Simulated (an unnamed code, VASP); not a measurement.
# Cross-check of Ti2NF2 (Ti2NF2 MXene bilayer, AA) between VASP and the unnamed code

Aim: how closely do two programs agree when they are given the same cell, functional and k mesh? The cell is taken from a series of runs on this material, whose earlier steps may have relaxed, scaled, displaced or heated it; both programs get it as it stands.

Program: the unnamed code. Level of theory: plane waves, with VASP 6.6.1 beside it; PBE with D4. Results are calculated unless marked as measured.

### Step 1. The starting structure

The cell holds 10 atoms: 4 F, 4 Ti and 2 N. Cell: a = 3.039 Å, b = 3.039 Å, c = 29.703 Å, α = 90.0°, β = 90.0°, γ = 120.0°. Vacuum lies along c.

### Step 2. VASP: single point, PBE with D4

A single point takes one fixed geometry, so differences don't come from the geometry; what else differs is listed under the comparison.

Lines of VASP's logs that name or quote its potential files are left out.

Contents of INCAR:

```
SYSTEM = Ti2NF2
PREC = Accurate
ENCUT = 520
EDIFF = 1E-06
NELM = 120
ISMEAR = -1
SIGMA = 0.05
LREAL = .FALSE.
ALGO = Normal
GGA = PE
IVDW = 13
NBANDS = 53
LASPH = .TRUE.
LORBIT = 11
LWAVE = .FALSE.
LCHARG = .FALSE.
ISIF = 2
LDIPOL = .TRUE.
IDIPOL = 3
DIPOL = 0.5 0.5 0.5
LVHAR = .TRUE.
GGA_COMPAT = .FALSE.
NELMDL = -8
KPAR = 2
```

Contents of POSCAR:

```
Ti2NF2
1.0
    3.0392103689      0.0000000000      0.0000000000
   -1.5196051844      2.6320333869      0.0000000000
    0.0000000000      0.0000000000     29.7026766564
F Ti N
4 4 2
Direct
    0.3333333333      0.6666666667      0.3030029955
    0.6666666667      0.3333333333      0.4589374933
    0.3333333333      0.6666666667      0.5410625067
    0.6666666667      0.3333333333      0.6969970045
    0.6666666667      0.3333333333      0.3450708425
    0.3333333333      0.6666666667      0.4170565410
    0.6666666667      0.3333333333      0.5829434590
    0.3333333333      0.6666666667      0.6549291575
    0.0000000000      0.0000000000      0.3810702237
    0.0000000000      0.0000000000      0.6189297763
```

Contents of KPOINTS:

```
Automatic mesh
0
Gamma
18 18 1
0 0 0
```

Potentials, in the order of the species: F, Ti_sv and N (PBE family, release 64).

Command:

```sh
$ mpirun -np 2 vasp_std
```

Numbers of over 12 decimals in the logs are rounded to 6 here.

What it wrote:

```text
[banner, memory and clock lines left out]
running    2 mpi-ranks, on    1 nodes
 distrk:  each k-point on    1 cores,    2 groups
 distr:  one band on    1 cores,    1 groups

 POSCAR found type information on POSCAR F TiN
 POSCAR found :  3 types and      10 ions
 LDA part: xc-table for (Slater+PW92), standard interpolation
 POSCAR, INCAR and KPOINTS ok, starting setup
 FFT: planning ... GRIDC
 FFT: planning ... GRID_SOFT
 FFT: planning ... GRID
 WAVECAR not read
 entering main loop
       N       E                     dE             d eps       ncg     rms          rms(c)
DAV:   1     0.129321585895E+04    0.12932E+04   -0.45475E+04  4226   0.169E+03
DAV:   2     0.126899528186E+03   -0.11663E+04   -0.11275E+04  4425   0.528E+02
DAV:   3    -0.770741655714E+02   -0.20397E+03   -0.20183E+03  5479   0.213E+02
DAV:   4    -0.955551931868E+02   -0.18481E+02   -0.18407E+02  6220   0.611E+01
DAV:   5    -0.969989654262E+02   -0.14438E+01   -0.14434E+01  6202   0.140E+01
DAV:   6    -0.970499409659E+02   -0.50976E-01   -0.50972E-01  5964   0.275E+00
DAV:   7    -0.970517528010E+02   -0.18118E-02   -0.18118E-02  5940   0.463E-01
DAV:   8    -0.970517949457E+02   -0.42145E-04   -0.42142E-04  6140   0.802E-02    0.332E+01
DAV:   9    -0.800900443880E+02    0.16962E+02   -0.11136E+02  5642   0.670E+01    0.113E+01
DAV:  10    -0.801863206604E+02   -0.96276E-01   -0.10468E+01  5740   0.182E+01    0.710E+00
DAV:  11    -0.805756143223E+02   -0.38929E+00   -0.40824E+00  5846   0.163E+01    0.543E+00
DAV:  12    -0.804322767731E+02    0.14334E+00   -0.79356E+00  5868   0.144E+01    0.447E+00
DAV:  13    -0.801103084889E+02    0.32197E+00   -0.19676E+00  6151   0.713E+00    0.701E-01
DAV:  14    -0.801194527363E+02   -0.91442E-02   -0.11470E-01  4853   0.209E+00    0.497E-01
[...]
DAV:  24    -0.801169418499E+02   -0.40738E-04   -0.26633E-06  3708   0.107E-02    0.265E-03
DAV:  25    -0.801170002343E+02   -0.58384E-04   -0.33890E-06  3596   0.615E-03    0.248E-03
DAV:  26    -0.801170054002E+02   -0.51658E-05   -0.80171E-07  2892   0.533E-03    0.910E-04
DAV:  27    -0.801170096771E+02   -0.42769E-05   -0.33371E-07  2676   0.354E-03    0.961E-04
DAV:  28    -0.801170129872E+02   -0.33101E-05   -0.31909E-07  2772   0.246E-03    0.110E-03
DAV:  29    -0.801170150943E+02   -0.21070E-05   -0.14262E-07  2692   0.240E-03    0.470E-04
DAV:  30    -0.801170166583E+02   -0.15640E-05   -0.26012E-07  2660   0.243E-03    0.981E-04
DAV:  31    -0.801170170458E+02   -0.38751E-06   -0.49427E-08  2540   0.159E-03
   1 F= -.81841551E+02 E0= -.81826018E+02  d E =-.310663E-01
```

From OUTCAR (step 2):

```text
ion  position               nearest neighbor table
   1  0.333  0.667  0.303-   5 2.15   5 2.15   5 2.15
   2  0.667  0.333  0.459-   6 2.15   6 2.15   6 2.15
   3  0.333  0.667  0.541-   7 2.15   7 2.15   7 2.15
   4  0.667  0.333  0.697-   8 2.15   8 2.15   8 2.15
   5  0.667  0.333  0.345-   9 2.05   9 2.05   9 2.05   1 2.15   1 2.15   1 2.15   6 2.77   6 2.77
                             6 2.77
   6  0.333  0.667  0.417-   9 2.05   9 2.05   9 2.05   2 2.15   2 2.15   2 2.15   5 2.77   5 2.77
                             5 2.77
   7  0.667  0.333  0.583-  10 2.05  10 2.05  10 2.05   3 2.15   3 2.15   3 2.15   8 2.77   8 2.77
                             8 2.77
   8  0.333  0.667  0.655-  10 2.05  10 2.05  10 2.05   4 2.15   4 2.15   4 2.15   7 2.77   7 2.77
                             7 2.77
   9  0.000  0.000  0.381-   6 2.05   6 2.05   6 2.05   5 2.05   5 2.05   5 2.05
  10  0.000  0.000  0.619-   7 2.05   7 2.05   7 2.05   8 2.05   8 2.05   8 2.05

  LATTYP: Found a hexagonal cell.
 ALAT       =     3.0392103689
 C/A-ratio  =     9.7731558698

 Subroutine GETGRP returns: Found 12 space group operations
 (whereof 12 operations were pure point group operations)

The static configuration has the point symmetry D_3d.

 Found     37 irreducible k-points:

   k-points           NKPTS =     37   k-points in BZ     NKDIM =     37   number of bands    NBANDS=     53

   dimension x,y,z NGX =    24 NGY =   24 NGZ =  224
   dimension x,y,z NGXF=    48 NGYF=   48 NGZF=  448

   ENCUT  =  520.0 eV  38.22 Ry    6.18 a.u.   5.65  5.65 55.23*2*pi/ulx,y,z

   NELECT =      86.0000    total number of electrons

 k-points in reciprocal lattice and weights: Automatic mesh
   0.00000000  0.00000000  0.00000000       0.003
   0.05555556  0.00000000  0.00000000       0.019
   0.11111111  0.00000000  0.00000000       0.019
   0.16666667  0.00000000  0.00000000       0.019
   0.22222222  0.00000000  0.00000000       0.019
   0.27777778  0.00000000  0.00000000       0.019
   0.33333333  0.00000000  0.00000000       0.019
   0.38888889  0.00000000  0.00000000       0.019
   0.44444444  0.00000000  0.00000000       0.019
[...]
0.33333333  0.27777778  0.00000000       0.037
   0.33333333  0.33333333  0.00000000       0.006

 dipolmoment           0.000000      0.000000     -0.000000 electrons x Angstroem

 average (electrostatic) potential at core
       1 -80.5542       2 -80.5896       3 -80.5896       4 -80.5542       5 -80.6215
       6 -80.6219       7 -80.6219       8 -80.6215       9 -68.9275      10 -68.9275

 E-fermi :   1.2681

 k-point     1 :       0.0000    0.0000    0.0000
  band No.  band energies     occupation
    ...
     41       0.6012      2.00000
     42       0.6012      2.00000
     43       0.6037      2.00000
     44       0.6037      2.00000
     45       1.3227      0.50244
     46       1.3450      0.35366
     47       2.5951      0.00000
     48       2.5951      0.00000
     49       2.5957      0.00000
     50       2.5958      0.00000
    ...

 k-point     2 :       0.0556    0.0000    0.0000
  band No.  band energies     occupation
    ...
     41       0.5436      2.00000
     42       0.5464      2.00000
     43       0.6543      1.99999
     44       0.6570      1.99999
     45       1.3229      0.50087
     46       1.3432      0.36425
     47       2.5105      0.00000
     48       2.5143      0.00000
     49       2.5907      0.00000
     50       2.5945      0.00000
    ...

 k-point     3 :       0.1111    0.0000    0.0000
  band No.  band energies     occupation
    ...
     40      -3.7308      2.00000
     41       0.3765      2.00000
     42       0.3781      2.00000
     43       0.8066      1.99980
     44       0.8099      1.99979
     45       1.3443      0.35729
     46       1.3585      0.28140
     47       2.4131      0.00000
     48       2.4357      0.00000
     49       2.6101      0.00000
    ...

  DFT-D4 for vdW energy calculation

  Edisp (eV):   -1.72453

  Total       0.14880     0.14880     0.03569     0.00000     0.00000     0.00000
  in kB       1.00335     1.00335     0.24068     0.00000     0.00000     0.00000
  external pressure =        0.75 kB  Pullay stress =        0.00 kB

  energy-cutoff  :      520.00
  volume of cell :      237.60
      direct lattice vectors                 reciprocal lattice vectors
     3.039210369  0.000000000  0.000000000     0.329032834  0.189967195  0.000000000
    -1.519605184  2.632033387  0.000000000     0.000000000  0.379934390  0.000000000
     0.000000000  0.000000000 29.702676656     0.000000000  0.000000000  0.033666999

 POSITION                                       TOTAL-FORCE (eV/Angst)
 -----------------------------------------------------------------------------------
     -0.00000      1.75469      9.00000         0.000000     -0.000000     -0.027845
      1.51961      0.87734     13.63167        -0.000000     -0.000000      0.023887
     -0.00000      1.75469     16.07100         0.000000      0.000000     -0.023887
      1.51961      0.87734     20.70268        -0.000000      0.000000      0.027845
      1.51961      0.87734     10.24953         0.000000     -0.000000     -0.001720
     -0.00000      1.75469     12.38770        -0.000000      0.000000     -0.000654
      1.51961      0.87734     17.31498         0.000000      0.000000      0.000654
     -0.00000      1.75469     19.45315        -0.000000      0.000000      0.001720
      0.00000      0.00000     11.31881        -0.000000      0.000000     -0.000131
      0.00000      0.00000     18.38387        -0.000000     -0.000000      0.000131
 -----------------------------------------------------------------------------------
    total drift:                                0.000000      0.000000     -0.000000

  FREE ENERGIE OF THE ION-ELECTRON SYSTEM (eV)
  ---------------------------------------------------
  free  energy   TOTEN  =       -81.8415512104 eV

  energy  without entropy=      -81.8104848653  energy(sigma->0) =      -81.82601804

 vacuum level on the upper side and lower side of the slab         5.750         5.750

 total charge
# of ion       s       p       d       tot
------------------------------------------
    1        1.737   4.354   0.000   6.091
    2        1.737   4.357   0.000   6.095
    3        1.737   4.357   0.000   6.095
    4        1.737   4.354   0.000   6.091
    5        2.166   6.180   2.032  10.378
    6        2.166   6.181   2.034  10.380
    7        2.166   6.181   2.034  10.380
    8        2.166   6.180   2.032  10.378
    9        1.251   2.543   0.000   3.794
   10        1.251   2.543   0.000   3.794
--------------------------------------------------
tot         18.115  47.231   8.132  73.477

[... 3 further parts left out ...]
```

This run has no spin polarisation, so a moment on Ti, if there is one, isn't seen.

[end of part 1 of 2]

[Lines on the potential files, build, host, timing and source positions are cut from VASP's logs without a mark.]

[Logs are printed without paths, hosts, clocks, repeated set-up lines and the standing remarks that a program may print on its own settings, such as how far it seeks lower states.]

[Hosts, paths, dates, database ids (printed as entryN), source tags and the programs' standing remarks are cut or masked in the printed files.]

[VASP runs that did not converge can be left out without a line of their own.]
